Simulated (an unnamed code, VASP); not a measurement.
# InTe2: VASP beside the unnamed code

Wanted: the spread between two codes on one cell, functional and k mesh. The cell is generated by rule, not measured, and may not be a known phase. The cell is taken from a series of runs on this material, whose earlier steps may have relaxed, scaled, displaced or heated it; both programs get it as it stands.

Main program and level: unnamed code; plane waves, with VASP 6.6.1 beside it; PBEsol.

The structure was built from a prototype and need not be the compound's stable phase.

### Step 1. Starting point

Symmetry: Fm-3m, No. 225, cubic system. The conventional cell has a = 7.220 Å, b = 7.220 Å, c = 7.220 Å, α = 90.00°, β = 90.00°, γ = 90.00°. Nearest to In lie 8 Te at 3.13 Å. Nearest to Te lie 4 In at 3.13 Å. Farther neighbours and most contacts between anions are not listed.

As a file:

```cif
data_structure
_symmetry_space_group_name_H-M 'P 1'
_symmetry_Int_Tables_number 1
_cell_length_a 5.1055
_cell_length_b 5.1055
_cell_length_c 5.1055
_cell_angle_alpha 60.000
_cell_angle_beta 60.000
_cell_angle_gamma 60.000
_cell_volume 94.10
loop_
_atom_site_label
_atom_site_type_symbol
_atom_site_fract_x
_atom_site_fract_y
_atom_site_fract_z
_atom_site_occupancy
In1 In 0.00000 0.00000 0.00000 1
Te2 Te 0.75000 0.75000 0.75000 1
Te3 Te 0.25000 0.25000 0.25000 1
```

### Step 2. VASP: zone-centre phonons, PBEsol

Second derivatives magnify differences that forces hide, and they need a tight electronic threshold.

Lines of VASP's logs that name or quote its potential files are left out.

The input, INCAR:

```
SYSTEM = InTe2
PREC = Accurate
ENCUT = 500
EDIFF = 1E-08
NELM = 120
ISMEAR = 1
SIGMA = 0.15
LREAL = .FALSE.
ALGO = Normal
GGA = PS
NBANDS = 18
LORBIT = 11
LWAVE = .FALSE.
LCHARG = .FALSE.
ISIF = 2
IBRION = 8
LASPH = .TRUE.
GGA_COMPAT = .FALSE.
```

The input, POSCAR:

```
InTe2
1.0
    0.0000000000      3.6101189642      3.6101189642
    3.6101189642      0.0000000000      3.6101189642
    3.6101189642      3.6101189642      0.0000000000
In Te
1 2
Direct
    0.0000000000      0.0000000000      0.0000000000
    0.7500000000      0.7500000000      0.7500000000
    0.2500000000      0.2500000000      0.2500000000
```

The input, KPOINTS:

```
Automatic mesh
0
Gamma
10 10 10
0 0 0
```

The projector-augmented-wave data sets are In_d and Te (PBE family, release 64).

Started as:

```console
> export OMP_NUM_THREADS=3
> mpirun -np 1 vasp_std
```

Numbers of over 12 decimals in the logs are rounded to 6 here.

The program printed:

```text
[banner, memory and clock lines left out]
running    1 mpi-ranks, on    1 nodes
 distrk:  each k-point on    1 cores,    1 groups
 distr:  one band on    1 cores,    1 groups
 Offloading initialized ...    1 GPUs detected
 POSCAR found type information on POSCAR InTe
 POSCAR found :  2 types and       3 ions
|                                                                             |
|               ----> ADVICE to this user running VASP <----                  |
|                                                                             |
|     You enforced a specific xc type in the INCAR file but a different       |
|     [... a line on the potential file left out ...]
|     I HOPE YOU KNOW WHAT YOU ARE DOING!                                     |
|                                                                             |

 LDA part: xc-table for (Slater+PW92), standard interpolation
 POSCAR, INCAR and KPOINTS ok, starting setup
 FFT: planning ... GRIDC
 FFT: planning ... GRID_SOFT
 FFT: planning ... GRID
 WAVECAR not read
 entering main loop
       N       E                     dE             d eps       ncg     rms          rms(c)
DAV:   1     0.165809759814E+03    0.16581E+03   -0.10315E+04  1692   0.126E+03
DAV:   2     0.507116653616E+01   -0.16074E+03   -0.15717E+03  1824   0.298E+02
DAV:   3    -0.906776375894E+01   -0.14139E+02   -0.13812E+02  2192   0.916E+01
DAV:   4    -0.960198180148E+01   -0.53422E+00   -0.53068E+00  2176   0.179E+01
DAV:   5    -0.961732944078E+01   -0.15348E-01   -0.15343E-01  2266   0.293E+00    0.835E+00
DAV:   6    -0.955672804285E+01    0.60601E-01   -0.14287E-01  1992   0.649E+00    0.514E+00
DAV:   7    -0.954921441381E+01    0.75136E-02   -0.43453E-02  2242   0.259E+00    0.550E-01
DAV:   8    -0.954812015223E+01    0.10943E-02   -0.78504E-03  1968   0.129E+00    0.147E-01
DAV:   9    -0.954827864634E+01   -0.15849E-03   -0.51192E-04  1816   0.183E-01    0.713E-02
DAV:  10    -0.954827723853E+01    0.14078E-05   -0.22233E-05  2360   0.342E-02    0.306E-02
DAV:  11    -0.954828255188E+01   -0.53133E-05   -0.13620E-05  1748   0.266E-02    0.315E-02
DAV:  12    -0.954828180603E+01    0.74584E-06   -0.82885E-07  2072   0.948E-03    0.110E-02
DAV:  13    -0.954828229360E+01   -0.48757E-06   -0.45526E-07  1762   0.479E-03    0.460E-03
DAV:  14    -0.954828227879E+01    0.14807E-07   -0.80249E-08  1944   0.162E-03    0.148E-03
DAV:  15    -0.954828228463E+01   -0.58404E-08   -0.10771E-08  1368   0.943E-04
   1 F= -.95482823E+01 E0= -.95481857E+01  d E =-.289854E-03
 Linear response reoptimize wavefunctions to high precision
DAV:   1    -0.954828229520E+01   -0.10570E-07   -0.19915E-09  1290   0.587E-04
DAV:   2    -0.954828229523E+01   -0.27512E-10   -0.27556E-10   946   0.141E-04
 Linear response DOF=            2
 Linear response progress:
  Degree of freedom:   1/  2
       N       E                     dE             d eps       ncg     rms          rms(c)
RMM:   1    -0.236663856496E+00   -0.23666E+00   -0.12328E-01  5121   0.444E+00
RMM:   2    -0.239015560270E+00   -0.23517E-02   -0.89891E-03  5856   0.746E-01    0.797E-02
RMM:   3    -0.238842228379E+00    0.17333E-03   -0.82345E-04  6447   0.223E-01    0.396E-02
RMM:   4    -0.238674220649E+00    0.16801E-03   -0.81255E-05  6763   0.747E-02    0.204E-02
RMM:   5    -0.238575545026E+00    0.98676E-04   -0.13658E-05  6747   0.282E-02    0.536E-03
RMM:   6    -0.238581695615E+00   -0.61506E-05   -0.24332E-06  7014   0.108E-02    0.213E-03
RMM:   7    -0.238595446101E+00   -0.13750E-04   -0.57957E-07  6985   0.456E-03    0.339E-04
RMM:   8    -0.238594922501E+00    0.52360E-06   -0.23188E-07  7017   0.184E-03    0.219E-04
RMM:   9    -0.238594799827E+00    0.12267E-06   -0.90313E-08  7053   0.824E-04    0.113E-04
RMM:  10    -0.238594862251E+00   -0.62425E-07   -0.76532E-08  7037   0.398E-04    0.661E-05
RMM:  11    -0.238594826638E+00    0.35614E-07   -0.19077E-08  7137   0.229E-04    0.211E-05
RMM:  12    -0.238594756104E+00    0.70534E-07   -0.11691E-08  7424   0.142E-04    0.214E-05
RMM:  13    -0.238594712291E+00    0.43812E-07   -0.14090E-08  6990   0.961E-05    0.623E-06
RMM:  14    -0.238594717691E+00   -0.53998E-08    0.30642E-09  6877   0.710E-05    0.983E-06
 first order change of Fermi-energy   0.10762E-02
 force on displaced ion       1 direction 1 :  -2.072   0.000   0.000
 Linear response progress:
  Degree of freedom:   2/  2
       N       E                     dE             d eps       ncg     rms          rms(c)
RMM:   1    -0.499795461364E-01   -0.49980E-01    0.54677E-02 13208   0.105E+00
RMM:   2    -0.490823379776E-01    0.89721E-03   -0.13233E-03 10301   0.360E-01    0.593E-02
RMM:   3    -0.493609716185E-01   -0.27863E-03   -0.74761E-04 11673   0.154E-01    0.384E-02
RMM:   4    -0.494375326694E-01   -0.76561E-04   -0.67059E-05 11463   0.523E-02    0.216E-02
RMM:   5    -0.494558956576E-01   -0.18363E-04   -0.90050E-06 11754   0.196E-02    0.683E-03
RMM:   6    -0.494482154731E-01    0.76802E-05   -0.12528E-06 11428   0.611E-03    0.187E-03
RMM:   7    -0.494451867313E-01    0.30287E-05   -0.17928E-07 11891   0.217E-03    0.745E-04
RMM:   8    -0.494450614802E-01    0.12525E-06    0.15722E-08 11866   0.635E-04    0.269E-04
RMM:   9    -0.494455363527E-01   -0.47487E-06    0.15066E-07 11443   0.270E-04    0.633E-05
RMM:  10    -0.494455029917E-01    0.33361E-07    0.80641E-08 12703   0.123E-04    0.248E-05
RMM:  11    -0.494455058124E-01   -0.28207E-08    0.56145E-09 12769   0.631E-05    0.909E-06
 first order change of Fermi-energy   0.25924E-05
 force on displaced ion       2 direction 1 :  -0.418   0.000   0.000
 Linear response finished
```

From OUTCAR (step 2):

```text
ion  position               nearest neighbor table
   1  0.000  0.000  0.000-   2 3.13   2 3.13   2 3.13   2 3.13   3 3.13   3 3.13   3 3.13   3 3.13

  LATTYP: Found a face centered cubic cell.
 ALAT       =     7.2202379284

 Subroutine GETGRP returns: Found 48 space group operations
 (whereof 48 operations were pure point group operations)

The static configuration has the point symmetry O_h .

 Found     47 irreducible k-points:

   k-points           NKPTS =     47   k-points in BZ     NKDIM =     47   number of bands    NBANDS=     18

   dimension x,y,z NGX =    40 NGY =   40 NGZ =   40
   dimension x,y,z NGXF=    80 NGYF=   80 NGZF=   80

   ENCUT  =  500.0 eV  36.75 Ry    6.06 a.u.   9.31  9.31  9.31*2*pi/ulx,y,z

   NELECT =      25.0000    total number of electrons

 k-points in reciprocal lattice and weights: Automatic mesh
   0.00000000  0.00000000  0.00000000       0.001
   0.10000000  0.00000000  0.00000000       0.008
   0.20000000  0.00000000  0.00000000       0.008
   0.30000000  0.00000000  0.00000000       0.008
   0.40000000  0.00000000  0.00000000       0.008
   0.50000000  0.00000000  0.00000000       0.004
   0.10000000  0.10000000  0.00000000       0.006
   0.20000000  0.10000000  0.00000000       0.024
   0.30000000  0.10000000  0.00000000       0.024
[...]
-0.30000000  0.40000000  0.20000000       0.024
  -0.30000000  0.50000000  0.20000000       0.012

 average (electrostatic) potential at core
       1 -94.9730       2 -88.2917       3 -88.2917

  Total        0.0104007      0.0104007      0.0104007     -0.0000000     -0.0000000      0.0000000
  in kB        0.1770835      0.1770835      0.1770835     -0.0000000     -0.0000000      0.0000000
  external PRESSURE =       0.1770835 kB  Pullay stress =       0.0000000 kB

  energy-cutoff  :      500.00
  volume of cell :       94.10
      direct lattice vectors                 reciprocal lattice vectors
     0.000000000  3.610118964  3.610118964    -0.138499591  0.138499591  0.138499591
     3.610118964  0.000000000  3.610118964     0.138499591 -0.138499591  0.138499591
     3.610118964  3.610118964  0.000000000     0.138499591  0.138499591 -0.138499591

 POSITION                                       TOTAL-FORCE (eV/Angst)
 -----------------------------------------------------------------------------------
      0.00000      0.00000      0.00000         0.000000     -0.000000     -0.000000
      5.41518      5.41518      5.41518         0.000000      0.000000      0.000000
      1.80506      1.80506      1.80506        -0.000000     -0.000000     -0.000000
 -----------------------------------------------------------------------------------
    total drift:                               -0.000000      0.000000      0.000000

 Eigenvectors and eigenvalues of the dynamical matrix
 ----------------------------------------------------

   1 f  =    2.526193 THz    15.872538 2PiTHz   84.264723 cm-1    10.447489 meV
             X         Y         Z           dx          dy          dz
      0.000000  0.000000  0.000000    -0.000801    0.812549   -0.175833
      5.415178  5.415178  5.415178     0.000379   -0.384077    0.083113
      1.805059  1.805059  1.805059     0.000379   -0.384077    0.083113

   2 f  =    2.526193 THz    15.872538 2PiTHz   84.264723 cm-1    10.447489 meV
             X         Y         Z           dx          dy          dz
      0.000000  0.000000  0.000000    -0.000173    0.175833    0.812549
      5.415178  5.415178  5.415178     0.000082   -0.083113   -0.384077
      1.805059  1.805059  1.805059     0.000082   -0.083113   -0.384077

   3 f  =    2.526193 THz    15.872538 2PiTHz   84.264723 cm-1    10.447489 meV
             X         Y         Z           dx          dy          dz
      0.000000  0.000000  0.000000    -0.831356   -0.000819    0.000000
      5.415178  5.415178  5.415178     0.392967    0.000387    0.000000
      1.805059  1.805059  1.805059     0.392967    0.000387   -0.000000

   4 f/i=    0.003993 THz     0.025086 2PiTHz    0.133177 cm-1     0.016512 meV
             X         Y         Z           dx          dy          dz
      0.000000  0.000000  0.000000    -0.497518    0.238582    0.066336
      5.415178  5.415178  5.415178    -0.526272    0.252371    0.070170
      1.805059  1.805059  1.805059    -0.526272    0.252371    0.070170

   5 f/i=    0.003993 THz     0.025086 2PiTHz    0.133177 cm-1     0.016512 meV
             X         Y         Z           dx          dy          dz
      0.000000  0.000000  0.000000    -0.247351   -0.471702   -0.158622
      5.415178  5.415178  5.415178    -0.261647   -0.498963   -0.167789
      1.805059  1.805059  1.805059    -0.261647   -0.498963   -0.167789

   6 f/i=    0.003993 THz     0.025086 2PiTHz    0.133177 cm-1     0.016512 meV
             X         Y         Z           dx          dy          dz
      0.000000  0.000000  0.000000     0.011793    0.171529   -0.528474
      5.415178  5.415178  5.415178     0.012474    0.181443   -0.559017
      1.805059  1.805059  1.805059     0.012474    0.181443   -0.559017

   7 f/i=    0.606454 THz     3.810461 2PiTHz   20.229117 cm-1     2.508090 meV
             X         Y         Z           dx          dy          dz
      0.000000  0.000000  0.000000    -0.000000    0.000000    0.000000
      5.415178  5.415178  5.415178    -0.008730    0.270624    0.653212
      1.805059  1.805059  1.805059     0.008730   -0.270624   -0.653212

   8 f/i=    0.606454 THz     3.810461 2PiTHz   20.229117 cm-1     2.508090 meV
             X         Y         Z           dx          dy          dz
      0.000000  0.000000  0.000000     0.000000    0.000000    0.000000
      5.415178  5.415178  5.415178     0.044316   -0.651768    0.270618
      1.805059  1.805059  1.805059    -0.044316    0.651768   -0.270618

   9 f/i=    0.606454 THz     3.810461 2PiTHz   20.229117 cm-1     2.508090 meV
             X         Y         Z           dx          dy          dz
      0.000000  0.000000  0.000000     0.000000   -0.000000   -0.000000
      5.415178  5.415178  5.415178     0.705663    0.044280   -0.008914
      1.805059  1.805059  1.805059    -0.705663   -0.044280    0.008914

 ELASTIC MODULI CONTR FROM IONIC RELAXATION (kBar)
 Direction    XX          YY          ZZ          XY          YZ          ZX
 --------------------------------------------------------------------------------
 XX           0.0000      0.0000      0.0000     -0.0000     -0.0000     -0.0000
 YY           0.0000     -0.0000     -0.0000      0.0000     -0.0000      0.0000
 ZZ           0.0000     -0.0000     -0.0000      0.0000     -0.0000      0.0000
 XY          -0.0000      0.0000      0.0000     -0.0000      0.0000     -0.0000
 YZ          -0.0000     -0.0000     -0.0000      0.0000      0.0000      0.0000
 ZX          -0.0000      0.0000      0.0000     -0.0000      0.0000      0.0000
 --------------------------------------------------------------------------------
```

Energies printed during the response cycles are not total energies of the cell.

(Part 1 of 2 ends here.)

[Lines on the potential files, build, host, timing and source positions are cut from VASP's logs without a mark.]

[Logs are printed without paths, hosts, clocks, repeated set-up lines and the standing remarks that a program may print on its own settings, such as how far it seeks lower states.]

[Hosts, paths, dates, database ids (printed as entryN), source tags and the programs' standing remarks are cut or masked in the printed files.]

[VASP runs that did not converge can be left out without a line of their own.]
